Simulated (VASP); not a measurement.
WSi₂ (MoSi2 type) is relaxed at rising pressure, each step from the one before. Symmetry mostly holds the structure type, and other phases were not tried. The mesh follows the cell, and a change of mesh leaves a small step in the series.

Consider the following.

Space group I4/mmm (No. 139); a = 3.204 Å, b = 3.204 Å, c = 7.819 Å, α = 90.00°, β = 90.00°, γ = 90.00°

```
atom  site  symmetry       x       y       z
----  ----  --------  ------  ------  ------
Si      4e       4mm  0.0000  0.0000  0.3345
W       2a     4/mmm  0.0000  0.0000  0.0000
```
(The calculation used a cell of 3 atoms; values per cell refer to that cell.)

Method: PBEsol GGA, VASP's PBE PAW potentials (set 64) (plane waves; VASP 6.6.1). Settings: 500 eV cut-off, 13×13×13 Γ-centred mesh, first-order Methfessel-Paxton smearing of 0.10 eV, potentials Si W_sv.

Unless said otherwise, spin-orbit coupling is left out, though it shifts the bands of the heavy elements here.

```json
[
 {"P (GPa)": "0", "V (Å³/atom)": "13.38", "H − H(0) (eV/atom)": "0.000", "space group": "I4/mmm", "gap on the mesh (eV)": "0.00", "k-mesh": "13×13×13"},
 {"P (GPa)": "5", "V (Å³/atom)": "13.11", "H − H(0) (eV/atom)": "0.413", "space group": "I4/mmm", "gap on the mesh (eV)": "0.00", "k-mesh": "13×13×13"},
 {"P (GPa)": "10", "V (Å³/atom)": "12.86", "H − H(0) (eV/atom)": "0.819", "space group": "I4/mmm", "gap on the mesh (eV)": "0.00", "k-mesh": "14×14×14"},
 {"P (GPa)": "20", "V (Å³/atom)": "12.43", "H − H(0) (eV/atom)": "1.608", "space group": "I4/mmm", "gap on the mesh (eV)": "0.00", "k-mesh": "14×14×14"},
 {"P (GPa)": "30", "V (Å³/atom)": "12.07", "H − H(0) (eV/atom)": "2.372", "space group": "I4/mmm", "gap on the mesh (eV)": "0.00", "k-mesh": "14×14×14"},
 {"P (GPa)": "45", "V (Å³/atom)": "11.60", "H − H(0) (eV/atom)": "3.479", "space group": "I4/mmm", "gap on the mesh (eV)": "0.00", "k-mesh": "14×14×14"}
]
```

Pressures at which the relaxation failed are left out.

The compound is WSi2 in the MoSi2 type structure.
